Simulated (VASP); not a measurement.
```
GaP
1.0
    3.87824     0.00000     0.00000
   -1.93912     3.35866     0.00000
    0.00000     0.00000     6.38846
Ga P
2 2
Cartesian
  1.93912   1.11955   3.19444
  0.00000   2.23911   0.00021
  1.93912   1.11955   5.58330
  0.00000   2.23911   2.38907
```

Calculation: PBE GGA, VASP's PBE PAW potentials (set 64) (plane waves; VASP 6.6.1). Settings: 400 eV cut-off, Gaussian smearing of 0.050 eV, potentials Ga_d P.

Question: Give the energies of bands 13 to 21 at the high-symmetry points, in eV from the valence-band maximum.

Answer: 
| band | Γ | M | K | A | L | H |
|---|---|---|---|---|---|---|
| 13 | -6.59 | -6.70 | -6.04 | -3.96 | -6.57 | -6.57 |
| 14 | -1.20 | -5.58 | -6.04 | -3.96 | -6.57 | -6.57 |
| 15 | -1.20 | -4.06 | -4.52 | -0.68 | -2.11 | -3.81 |
| 16 | -0.17 | -2.65 | -3.01 | -0.68 | -2.11 | -3.81 |
| 17 | 0.00 | -2.37 | -3.01 | -0.68 | -2.03 | -1.68 |
| 18 | 0.00 | -1.16 | -2.77 | -0.68 | -2.03 | -1.68 |
| 19 | 1.29 | 1.55 | 2.30 | 2.04 | 1.67 | 2.44 |
| 20 | 1.61 | 2.79 | 4.84 | 2.04 | 1.67 | 2.44 |
| 21 | 3.66 | 3.81 | 4.84 | 4.42 | 3.07 | 4.84 |

The gap is direct, 1.29 eV, from the valence maximum at Γ to the conduction minimum at Γ.

The structure comes from a computed database's GaP entry (P6_3mc); how it stands against other phases isn't given here. It was relaxed first.
